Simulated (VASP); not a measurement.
Computed with PBE GGA, VASP's PBE PAW potentials (set 64) (plane waves; VASP 6.6.1).

Input for VASP

### KPOINTS
```
Regular mesh
0
Gamma
 7 7 7
0 0 0
```

POSCAR:
```
SrTe
1.0
  0.0000000000   3.3617915911   3.3617915911
  3.3617915911   0.0000000000   3.3617915911
  3.3617915911   3.3617915911   0.0000000000
Sr Te
1 1
direct
  0.0000000000   0.0000000000   0.0000000000
  0.5000000000   0.5000000000   0.5000000000
```

INCAR:
```
LCHARG = F
LWAVE = F
ISMEAR = 0   # Gaussian
SYSTEM = SrTe
PREC = Accurate
IBRION = 2
EDIFFG = -0.02   # ionic stop
ALGO = Normal
LMAXMIX = 4   # l cut-off of mixed one-centre charges
GGA = PE
ENCUT = 500   # plane-wave cut-off (eV)
SIGMA = 0.05
LREAL = F   # projection in real space or not
EDIFF = 1E-6   # SCF stop (eV)
NSW = 40   # most ionic steps
LASPH = T   # aspherical one-centre terms
NELM = 100   # most electronic steps
ISIF = 3   # ions, shape and volume
```

POTCAR, in this order: Sr_sv Te (PBE.64 set). Program: vasp_std.

Output

OSZICAR:
```
       N       E                     dE             d eps       ncg     rms          rms(c)
DAV:   1     0.696425515571E+02    0.69643E+02   -0.68070E+03   480   0.112E+03
DAV:   2    -0.368684624076E+01   -0.73329E+02   -0.69576E+02   564   0.197E+02
DAV:   3    -0.819671371003E+01   -0.45099E+01   -0.44770E+01   700   0.452E+01
DAV:   4    -0.836323866612E+01   -0.16652E+00   -0.16638E+00   752   0.761E+00
DAV:   5    -0.836505653732E+01   -0.18179E-02   -0.18178E-02   644   0.880E-01    0.144E+01
DAV:   6    -0.826338550009E+01    0.10167E+00   -0.20684E-01   600   0.264E+00    0.870E+00
DAV:   7    -0.826872240835E+01   -0.53369E-02   -0.23291E-01   668   0.321E+00    0.963E-01
DAV:   8    -0.826809982255E+01    0.62259E-03   -0.28392E-02   576   0.842E-01    0.277E-01
DAV:   9    -0.826836510035E+01   -0.26528E-03   -0.92816E-04   624   0.242E-01    0.871E-02
DAV:  10    -0.826857573731E+01   -0.21064E-03   -0.17787E-04   568   0.922E-02    0.199E-02
DAV:  11    -0.826860088810E+01   -0.25151E-04   -0.27939E-05   628   0.351E-02    0.271E-02
DAV:  12    -0.826860161577E+01   -0.72767E-06   -0.23982E-06   620   0.876E-03
   1 F= -.82686016E+01 E0= -.82686016E+01  d E =-.826860E+01
```

**OUTCAR**
```
------------------------ aborting loop because EDIFF is reached ----------------------------------------
  FORCE on cell =-STRESS in cart. coord.  units (eV):
  Direction    XX          YY          ZZ          XY          YZ          ZX
  --------------------------------------------------------------------------------------
  Total        0.0068069      0.0068069      0.0068069      0.0000000      0.0000000      0.0000000
  in kB        0.1435214      0.1435214      0.1435214      0.0000000      0.0000000      0.0000000
  external PRESSURE =       0.1435214 kB  Pullay stress =       0.0000000 kB
  volume of cell :       75.99
      direct lattice vectors                 reciprocal lattice vectors
     0.000000000  3.361791591  3.361791591    -0.148730219  0.148730219  0.148730219
     3.361791591  0.000000000  3.361791591     0.148730219 -0.148730219  0.148730219
     3.361791591  3.361791591  0.000000000     0.148730219  0.148730219 -0.148730219
 POSITION                                       TOTAL-FORCE (eV/Angst)
 -----------------------------------------------------------------------------------
      0.00000      0.00000      0.00000         0.000000     -0.000000      0.000000
      3.36179      3.36179      3.36179        -0.000000      0.000000     -0.000000
 -----------------------------------------------------------------------------------
    total drift:                                0.000000      0.000000      0.000000
  FREE ENERGIE OF THE ION-ELECTRON SYSTEM (eV)
  ---------------------------------------------------
  free  energy   TOTEN  =        -8.2686016158 eV

  energy  without entropy=       -8.2686016158  energy(sigma->0) =       -8.26860162

 reached required accuracy - stopping structural energy minimisation
```
(Selected blocks of OUTCAR.)

**OUTCAR**
```
 val. band max:        2.6529041211   @ k =   0.0000   0.0000   0.0000

 cond. band min:       4.4705442766   @ k =   0.4286   0.4286   0.0000


 Fermi energy:         2.9018697800

 k-point     1 :       0.0000    0.0000    0.0000
  band No.  band energies     occupation
      1     -32.1010      2.00000
      2     -14.0851      2.00000
      3     -14.0851      2.00000
      4     -14.0851      2.00000
      5      -7.2402      2.00000
      6       2.6529      2.00000
      7       2.6529      2.00000
      8       2.6529      2.00000
      9       5.3827      0.00000
     10       5.9482      0.00000
     11       5.9482      0.00000
     12       5.9482      0.00000

 k-point     2 :       0.1429    0.0000    0.0000
  band No.  band energies     occupation
      1     -32.1003      2.00000
      2     -14.1065      2.00000
      3     -14.0861      2.00000
      4     -14.0861      2.00000
      5      -7.1384      2.00000
      6       1.8512      2.00000
      7       2.3860      2.00000
      8       2.3860      2.00000
      9       5.7675      0.00000
     10       6.2067      0.00000
     11       6.2067      0.00000
     12       6.5264      0.00000

 k-point     3 :       0.2857    0.0000    0.0000
  band No.  band energies     occupation
      1     -32.0988      2.00000
      2     -14.1535      2.00000
      3     -14.0883      2.00000
      4     -14.0883      2.00000
      5      -6.8963      2.00000
      6       0.7060      2.00000
      7       1.9269      2.00000
      8       1.9269      2.00000
      9       5.9351      0.00000
     10       6.8553      0.00000
     11       6.8553      0.00000
     12       7.9911      0.00000

 k-point     4 :       0.4286    0.0000    0.0000
  band No.  band energies     occupation
      1     -32.0975      2.00000
      2     -14.1902      2.00000
      3     -14.0901      2.00000
      4     -14.0901      2.00000
      5      -6.6851      2.00000
      6       0.0038      2.00000
...
```

Unless said otherwise, spin-orbit coupling is left out, though it shifts the bands of the heavy elements here.

The compound is SrTe in the rock salt structure. It was relaxed first.
